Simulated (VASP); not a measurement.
# IBr2Cl (Cm) in VASP: single point with PBE

Aim: the single point of IBr2Cl with PBE.

All numbers are computed with VASP 6.6.1; they aren't measurements. Logs are shortened: lines on timing, memory, paths and dates and some standing lists are left out, and cuts for length are marked.

**1. The cell of the first run**

The typed cell holds 4 atoms: a = 4.256 Å, b = 4.256 Å, c = 8.069 Å, α = 90.00°, β = 90.00°, γ = 66.98°.

**2. Single point, PBE**

Input file INCAR:

```
SYSTEM = IBr2Cl
ALGO = Normal ; EDIFF = 1E-6
ENCUT = 520 ; GGA = PE
ISIF = 2 ; ISMEAR = 0
LASPH = .True. ; LCHARG = .False.
LREAL = .False. ; LWAVE = .False.
NBANDS = 22 ; NELM = 80
PREC = Accurate ; SIGMA = 0.01
```

Input file KPOINTS:

```
k-points
0
Gamma
  6 6 4
  0 0 0
```

Input file POSCAR:

```
IBr2Cl
1.0
    4.2563441450      0.0000000000      0.0000000000
    1.6647616700      3.9172738050      0.0000000000
   -0.0005149910      0.0007784290      8.0690991760
Br Cl I
2 1 1
Direct
    0.9933823601      0.0066176399      0.6191417209
    0.9935559862      0.0064440138      0.1307993429
    0.6693766416      0.3306233584      0.3750273149
    0.3436850121      0.6563149879      0.8750316213
```

Potentials or basis: VASP PAW PBE potentials, release 64 (Br, Cl, I).

Launch:

```sh
$ cat potpaw_PBE.64/Br/POTCAR potpaw_PBE.64/Cl/POTCAR potpaw_PBE.64/I/POTCAR > POTCAR
$ mpirun -np 1 vasp_std > vasp.out
```

OUTCAR:

```text
SYSTEM = IBr2Cl
   EDIFF = 1E-6
   ENCUT = 520
   GGA = PE
   ISIF = 2
   ISMEAR = 0
   LASPH = .True.
   LREAL = .False.
   NELM = 80
   PREC = Accurate

 ion  position               nearest neighbor table
   1  0.993  0.007  0.619-   3 2.49   4 2.64
   2  0.994  0.006  0.131-   3 2.49   4 2.64
   3  0.669  0.331  0.375-   1 2.49   2 2.49
   4  0.344  0.656  0.875-   2 2.64   1 2.64

  LATTYP: Found a base centered monoclinic cell.
 ALAT       =     4.6969494130
 B/A-ratio  =     1.5115373879
 C/A-ratio  =     1.7179446744
 COS(beta)  =    -0.0001156713

  Lattice vectors:

 A1 = (  -1.6647616700,  -3.9172738050,   0.0000000000)
 A2 = (   4.2563441450,   0.0000000000,   0.0000000000)
 A3 = (  -0.0005149910,   0.0007784290,   8.0690991760)

Analysis of symmetry for initial positions (statically):
=====================================================================
 Subroutine PRICEL returns:
 Original cell was already a primitive cell.

 Routine SETGRP: Setting up the symmetry group for a
 base centered monoclinic supercell.

 Subroutine GETGRP returns: Found  2 space group operations
 (whereof  2 operations were pure point group operations)
 out of a pool of  4 trial point group operations.

The static configuration has the point symmetry C_1h.

Analysis of symmetry for dynamics (positions and initial velocities):
=====================================================================
 Subroutine PRICEL returns:
 Original cell was already a primitive cell.

 Routine SETGRP: Setting up the symmetry group for a
 base centered monoclinic supercell.

 Subroutine GETGRP returns: Found  2 space group operations
 (whereof  2 operations were pure point group operations)
 out of a pool of  4 trial point group operations.

The dynamic configuration has the point symmetry C_1h.

 Subroutine INISYM returns: Found  2 space group operations
 (whereof  2 operations are pure point group operations),
 and found     1 'primitive' translations

----------------------------------------------------------------------------------------

                                     Primitive cell

  volume of cell :     134.5382
[... 80 lines left out ...]
   ions per type =               2   1   1
   NGX,Y,Z   is equivalent  to a cutoff of  12.50, 12.50, 12.36 a.u.
   NGXF,Y,Z  is equivalent  to a cutoff of  25.00, 25.00, 24.72 a.u.
 SYSTEM =  IBr2Cl
   PREC   = accura    normal or accurate (medium, high low for compatibility)
   ISTART =      0    job   : 0-new  1-cont  2-samecut
   ICHARG =      2    charge: 1-file 2-atom 10-const
   ISPIN  =      1    spin polarized calculation?
   LNONCOLLINEAR =      F non collinear calculations
   LSORBIT =      F    spin-orbit coupling
   LASPH  =      T    aspherical Exc in radial PAW
   ENCUT  =  520.0 eV  38.22 Ry    6.18 a.u.   7.91  7.91 15.00*2*pi/ulx,y,z
   NELM   =     80;   NELMIN=  2; NELMDL= -5     # of ELM steps
   EDIFF  = 0.1E-05   stopping-criterion for ELM
   LREAL  =      F    real-space projection
[... 7 lines left out ...]
   TEBEG  =    0.0;   TEEND  =   0.0 temperature during run
   PSTRESS=    0.0 pullay stress
   NELECT =      28.0000    total number of electrons
   NUPDOWN=      -1.0000    fix difference up-down
   EMIN   =  10.00;   EMAX   =-10.00  energy-range for DOS
   EFERMI =   0.00;   METHOD = LEGACY
   ISMEAR =     0;   SIGMA  =   0.01  broadening in eV -4-tet -1-fermi 0-gaus
   EFERMI_NEDOS =   21; number of points for ismear=-14 and -15
   IALGO  =     38    algorithm
   IMIX   =      4    mixing-type and parameters
     AMIX     =   0.40;   BMIX     =  1.00
     AMIX_MAG =   1.60;   BMIX_MAG =  1.00
  volume/ion in A,a.u.               =      33.63       226.98
  Fermi-wavevector in a.u.,A,eV,Ry     =   0.970165  1.833346 12.806077  0.941220
  Thomas-Fermi vector in A             =   2.100278
   LORBIT       =      0    0 simple, 1 ext, 2 COOP (PROOUT), +10 PAW based schemes
   GGA     = PE    functional components
   LHFCALC =     F    Hartree Fock is set to
   AEXX    =    0.0000 exact exchange contribution
   IVDW    =     0    specifies the selected vdW correction
   LEPSILON=     F    determine dielectric tensor
   LRPA    =     F    only Hartree local field effects (RPA)
 non-spin polarized calculation
 Gauss-broadening in eV      SIGMA  =   0.01
  energy-cutoff  :      520.00
  volume of cell :      134.54
 maximum number of plane-waves:      3642
   NGX = 15   NGY = 15   NGZ = 31

 number of electron      27.9999996 magnetization

 Free energy of the ion-electron system (eV)
  ---------------------------------------------------
  ext. energy  EPLUGINS =         0.00000000
  ---------------------------------------------------
  free energy    TOTEN  =        -6.77561866 eV

  energy without entropy =       -6.77561866  energy(sigma->0) =       -6.77561866

 E-fermi :   0.9634     XC(G=0):  -8.0022

 val. band max:        0.8958722930   @ k =   0.5000   0.5000   0.0000
 cond. band min:       2.2578373905   @ k =   0.5000   0.5000   0.5000
 fundamental gap:      1.3619650975
 Fermi energy:         0.9634277522

 k-point     1 :       0.0000    0.0000    0.0000
  band No.  band energies     occupation
      1     -14.6659      2.00000
      2     -13.5550      2.00000
      3     -12.8813      2.00000
      4     -10.6404      2.00000
      5      -4.2767      2.00000
      6      -2.9659      2.00000
[... 589 lines left out ...]
     21       9.1626      0.00000
     22      10.1436      0.00000

 [... further k-points ...]

------------------------ aborting loop because EDIFF is reached ----------------------------------------

  FORCE on cell =-STRESS in cart. coord.  units (eV):
  Direction    XX          YY          ZZ          XY          YZ          ZX
  --------------------------------------------------------------------------------------
  -------------------------------------------------------------------------------------
  Total        1.1264420      1.4031537      1.9217670     -0.3255588     -0.0009145      0.0006050
  in kB       13.4144751     16.7097559     22.8857739     -3.8769866     -0.0108904      0.0072050
  external PRESSURE =      17.6700016 kB  Pullay stress =       0.0000000 kB

 VOLUME and BASIS-vectors are now :
 -----------------------------------------------------------------------------
  energy-cutoff  :      520.00
  volume of cell :      134.54
      direct lattice vectors                 reciprocal lattice vectors
     4.256344145  0.000000000  0.000000000     0.234943408 -0.099846169  0.000024627
     1.664761670  3.917273805  0.000000000     0.000000000  0.255279577 -0.000024627
    -0.000514991  0.000778429  8.069099176     0.000000000  0.000000000  0.123929571

 POSITION                                       TOTAL-FORCE (eV/Angst)
 -----------------------------------------------------------------------------------
      4.23888      0.02641      4.99592         0.017892     -0.027044     -0.004104
      4.23958      0.02534      1.05543         0.017388     -0.026282      0.006507
      3.39931      1.29543      3.02613        -0.102975      0.155650     -0.001026
      2.55500      2.57165      7.06072         0.067695     -0.102324     -0.001378
 -----------------------------------------------------------------------------------
    total drift:                                0.000235     -0.000355     -0.000009

  FREE ENERGIE OF THE ION-ELECTRON SYSTEM (eV)
  ---------------------------------------------------
  free  energy   TOTEN  =        -6.7756186559 eV

  energy  without entropy=       -6.7756186559  energy(sigma->0) =       -6.77561866
```

OSZICAR:

```text
N       E                     dE             d eps       ncg     rms          rms(c)
DAV:   1     0.175008407221E+03    0.17501E+03   -0.11293E+04  2068   0.105E+03
DAV:   2     0.678323912982E+01   -0.16823E+03   -0.16329E+03  2904   0.185E+02
DAV:   3    -0.715391697395E+01   -0.13937E+02   -0.13882E+02  2634   0.610E+01
DAV:   4    -0.734564121729E+01   -0.19172E+00   -0.19166E+00  2640   0.856E+00
DAV:   5    -0.734910029386E+01   -0.34591E-02   -0.34589E-02  2646   0.113E+00    0.128E+01
DAV:   6    -0.684288282351E+01    0.50622E+00   -0.23405E+00  2532   0.651E+00    0.845E+00
DAV:   7    -0.678245369034E+01    0.60429E-01   -0.53740E-01  2446   0.358E+00    0.341E+00
DAV:   8    -0.677764295493E+01    0.48107E-02   -0.86954E-02  2554   0.160E+00    0.412E-01
DAV:   9    -0.677618635972E+01    0.14566E-02   -0.95857E-03  2560   0.489E-01    0.259E-01
DAV:  10    -0.677559402536E+01    0.59233E-03   -0.27942E-03  2482   0.280E-01    0.145E-01
DAV:  11    -0.677560769525E+01   -0.13670E-04   -0.35145E-04  2560   0.106E-01    0.328E-02
DAV:  12    -0.677561173908E+01   -0.40438E-05   -0.22866E-05  2730   0.269E-02    0.200E-02
DAV:  13    -0.677561709536E+01   -0.53563E-05   -0.13309E-05  2500   0.215E-02    0.872E-03
DAV:  14    -0.677561825300E+01   -0.11576E-05   -0.15725E-06  1794   0.765E-03    0.532E-03
DAV:  15    -0.677561865594E+01   -0.40294E-06   -0.47445E-07  1568   0.449E-03
   1 F= -.67756187E+01 E0= -.67756187E+01  d E =-.592913E-24
```

Wall time 79 s (1 thread of Intel Xeon Platinum 8488C (Sapphire Rapids), shared host); peak memory 0.32 GiB.

Results:

| Item | Value |
| --- | --- |
| Free energy | -6.7756 eV |
| Pressure | 1.8 GPa |
| Largest force | 0.187 eV/Å |
| Band gap on the k mesh | 1.36 eV, indirect (least direct gap 1.67 eV) |

Forces on the atoms (eV/Å):
```
Br   0.018 -0.027 -0.004
Br   0.017 -0.026  0.007
Cl  -0.103  0.156 -0.001
I    0.068 -0.102 -0.001
```

Caveat: spin-orbit coupling is left out, which moves the levels of the heavy elements. A k mesh can miss the band edges.
